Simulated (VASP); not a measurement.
## Which magnetic order does FeCuSO take?

Aim: compare collinear orders of FeCuSO. The start is a cell from a database of measured crystal structures.

Method: PBE, DFT+U (Cu d 5 eV, Fe d 3 eV), spin-polarised, from parallel moments; plane waves and PAW (Cu, Fe, S, O), in the first sound run; inputs show where later runs differ, in VASP 6.6.1.

**1. The starting structure**

It takes space group P4/nmm (No. 129, tetragonal). The conventional cell has a = 3.822 Å, b = 3.822 Å, c = 8.645 Å, α = 90.00°, β = 90.00°, γ = 90.00°. Cu has 4 S at 2.34 Å nearest. Nearest to Fe lie 4 O at 2.02 Å. Nearest to S lie 4 Cu at 2.34 Å. Nearest to O lie 4 Fe at 2.02 Å. Farther neighbours and most contacts between anions are not listed.

Structure file:

```cif
data_structure
_symmetry_space_group_name_H-M 'P 1'
_symmetry_Int_Tables_number 1
_cell_length_a 3.8219
_cell_length_b 3.8219
_cell_length_c 8.6450
_cell_angle_alpha 90.000
_cell_angle_beta 90.000
_cell_angle_gamma 90.000
_cell_volume 126.28
loop_
_atom_site_label
_atom_site_type_symbol
_atom_site_fract_x
_atom_site_fract_y
_atom_site_fract_z
_atom_site_occupancy
Cu1 Cu 0.50000 0.50000 0.50000 1
Cu2 Cu 0.00000 0.00000 0.50000 1
Fe3 Fe 0.00000 0.00000 0.00000 1
Fe4 Fe 0.50000 0.50000 0.00000 1
S5 S 0.00000 0.50000 0.65580 1
S6 S 0.50000 0.00000 0.34420 1
O7 O 0.00000 0.50000 0.07440 1
O8 O 0.50000 0.00000 0.92560 1
```

**2. Magnetic order, start order fm, signs ++++**

Each run starts from other signs of the moments at the same geometry and cutoff; gentle mixing helps it keep them. Any wave vector in a name is a fraction of the reciprocal vectors of the first cell as typed.

The input, INCAR:

```
SYSTEM = FeCuSO
PREC = Normal
ENCUT = 480
EDIFF = 1E-06
NELM = 150
ISMEAR = 0
SIGMA = 0.05
LREAL = .FALSE.
ALGO = Normal
GGA = PE
NBANDS = 45
ISPIN = 2
MAGMOM = 0.6 0.6 3 3 0 0 0 0
LDAU = .TRUE.
LDAUTYPE = 2
LDAUL = 2 2 -1 -1
LDAUU = 5 3 0 0
LDAUJ = 0 0 0 0
LDAUPRINT = 1
LASPH = .TRUE.
LMAXMIX = 4
LORBIT = 11
LWAVE = .FALSE.
LCHARG = .TRUE.
KPAR = 2
AMIX = 0.2
BMIX = 1E-04
AMIX_MAG = 0.8
BMIX_MAG = 1E-04
```

The input, POSCAR:

```
FeCuSO
1.0
    3.8219000000      0.0000000000      0.0000000000
    0.0000000000      3.8219000000      0.0000000000
    0.0000000000      0.0000000000      8.6450000000
Cu Fe S O
2 2 2 2
Direct
    0.5000000000      0.5000000000      0.5000000000
    0.0000000000      0.0000000000      0.5000000000
    0.0000000000      0.0000000000      0.0000000000
    0.5000000000      0.5000000000      0.0000000000
    0.0000000000      0.5000000000      0.6558000000
    0.5000000000      0.0000000000      0.3442000000
    0.0000000000      0.5000000000      0.0744000000
    0.5000000000      0.0000000000      0.9256000000
```

The input, KPOINTS:

```
Automatic mesh
0
Gamma
5 5 2
0 0 0
```

PAW data sets: Cu, Fe, S and O (PBE family, release 64).

The run is started by

```bash
$ mpirun -np 2 vasp_std
```

Log:

```text
[banner, memory and clock lines left out]
running    2 mpi-ranks, on    1 nodes
 distrk:  each k-point on    1 cores,    2 groups
 distr:  one band on    1 cores,    1 groups

 POSCAR found type information on POSCAR CuFeS O
 POSCAR found :  4 types and       8 ions
 LDA part: xc-table for (Slater+PW92), standard interpolation
 POSCAR, INCAR and KPOINTS ok, starting setup
 FFT: planning ... GRIDC
 FFT: planning ... GRID_SOFT
 FFT: planning ... GRID
 WAVECAR not read
 entering main loop
       N       E                     dE             d eps       ncg     rms          rms(c)
DAV:   1     0.631382310382E+03    0.63138E+03   -0.25586E+04  2160   0.158E+03
DAV:   2     0.722612693902E+02   -0.55912E+03   -0.52063E+03  2190   0.387E+02
DAV:   3    -0.391671960078E+02   -0.11143E+03   -0.10347E+03  2634   0.185E+02
DAV:   4    -0.474902585528E+02   -0.83231E+01   -0.82248E+01  2891   0.550E+01
DAV:   5    -0.477614255749E+02   -0.27117E+00   -0.27084E+00  3146   0.105E+01    0.343E+01
DAV:   6    -0.553473120854E+02   -0.75859E+01   -0.95703E+01  3616   0.769E+01    0.732E+01
DAV:   7    -0.420415876565E+02    0.13306E+02   -0.84057E+01  3238   0.879E+01    0.271E+01
DAV:   8    -0.402513274916E+02    0.17903E+01   -0.57021E+00  3320   0.264E+01    0.207E+01
DAV:   9    -0.441107283777E+02   -0.38594E+01   -0.30855E+01  3244   0.828E+01    0.422E+01
DAV:  10    -0.396811174400E+02    0.44296E+01   -0.33253E+01  3386   0.422E+01    0.112E+01
DAV:  11    -0.396513224942E+02    0.29795E-01   -0.59805E-01  3457   0.137E+01    0.788E+00
DAV:  12    -0.394050671565E+02    0.24626E+00   -0.30525E-01  3612   0.622E+00    0.501E+00
DAV:  13    -0.393482418881E+02    0.56825E-01   -0.74264E-02  3537   0.259E+00    0.431E+00
DAV:  14    -0.392932341137E+02    0.55008E-01   -0.17531E-02  3743   0.187E+00    0.394E+00
DAV:  15    -0.392138947573E+02    0.79339E-01   -0.32310E-02  3508   0.288E+00    0.311E+00
DAV:  16    -0.391616373595E+02    0.52257E-01   -0.75474E-02  3620   0.363E+00    0.130E+00
DAV:  17    -0.391624875157E+02   -0.85016E-03   -0.82249E-03  2319   0.494E-01    0.128E+00
DAV:  18    -0.391649140805E+02   -0.24266E-02   -0.13852E-03  3466   0.322E-01    0.146E+00
DAV:  19    -0.391544977574E+02    0.10416E-01   -0.21558E-02  3508   0.179E+00    0.849E-01
DAV:  20    -0.391531736365E+02    0.13241E-02   -0.46989E-03  3339   0.646E-01    0.102E+00
DAV:  21    -0.391535592849E+02   -0.38565E-03   -0.39923E-04  2469   0.147E-01    0.100E+00
DAV:  22    -0.391502739976E+02    0.32853E-02   -0.39353E-03  3617   0.824E-01    0.115E+00
DAV:  23    -0.391826782079E+02   -0.32404E-01   -0.10852E-01  3500   0.248E+00    0.152E+00
DAV:  24    -0.391746590668E+02    0.80191E-02   -0.30766E-02  3378   0.190E+00    0.111E+00
DAV:  25    -0.391932176461E+02   -0.18559E-01   -0.30840E-02  3640   0.183E+00    0.186E+00
DAV:  26    -0.391899238353E+02    0.32938E-02   -0.83593E-03  3427   0.861E-01    0.181E+00
DAV:  27    -0.391810596600E+02    0.88642E-02   -0.24510E-02  3479   0.125E+00    0.140E+00
DAV:  28    -0.391751360308E+02    0.59236E-02   -0.20748E-02  3479   0.125E+00    0.894E-01
DAV:  29    -0.391766164164E+02   -0.14804E-02   -0.76982E-03  3294   0.699E-01    0.655E-01
DAV:  30    -0.391766387562E+02   -0.22340E-04   -0.39323E-03  3331   0.698E-01    0.335E-01
DAV:  31    -0.391767129195E+02   -0.74163E-04   -0.62009E-04  2992   0.213E-01    0.282E-01
DAV:  32    -0.391766561620E+02    0.56757E-04   -0.13988E-04  3321   0.193E-01    0.224E-01
DAV:  33    -0.391766661463E+02   -0.99842E-05   -0.51408E-04  3457   0.316E-01    0.133E-01
DAV:  34    -0.391767148171E+02   -0.48671E-04   -0.60387E-04  3568   0.301E-01    0.185E-01
DAV:  35    -0.391767830756E+02   -0.68258E-04   -0.22227E-04  3459   0.195E-01    0.258E-01
DAV:  36    -0.391767155496E+02    0.67526E-04   -0.13823E-04  3415   0.167E-01    0.188E-01
DAV:  37    -0.391766684207E+02    0.47129E-04   -0.29939E-04  3397   0.195E-01    0.818E-02
DAV:  38    -0.391766676295E+02    0.79120E-06   -0.99161E-05  3587   0.114E-01    0.324E-02
DAV:  39    -0.391766730509E+02   -0.54214E-05   -0.16322E-05  3471   0.407E-02    0.137E-02
DAV:  40    -0.391766742943E+02   -0.12434E-05   -0.70471E-06  2231   0.222E-02    0.726E-03
DAV:  41    -0.391766748411E+02   -0.54681E-06   -0.36523E-06  2189   0.135E-02
   1 F= -.39176675E+02 E0= -.39174360E+02  d E =-.462959E-02  mag=     8.8417
```

It took 60 s on 2 MPI ranks of Intel Xeon 6975P-C (Granite Rapids), shared host; peak memory 0.45 GiB.

Lines that name or quote the potential files are left out of all logs, and their timing lines are given in words.

(Continued in part 2 of 5.)

[Lines on the potential files, build, host, timing and source positions are cut from VASP's logs without a mark.]

[Logs are printed without paths, hosts, clocks, repeated set-up lines and the standing remarks that a program may print on its own settings, such as how far it seeks lower states.]

[Hosts, paths, dates, database ids (printed as entryN), source tags and the programs' standing remarks are cut or masked in the printed files.]

[In band tables of VASP the shares of atoms and orbitals are scaled to a sum of 1 inside the atoms' spheres.]

[Runs that stopped without an error message from VASP are left out.]
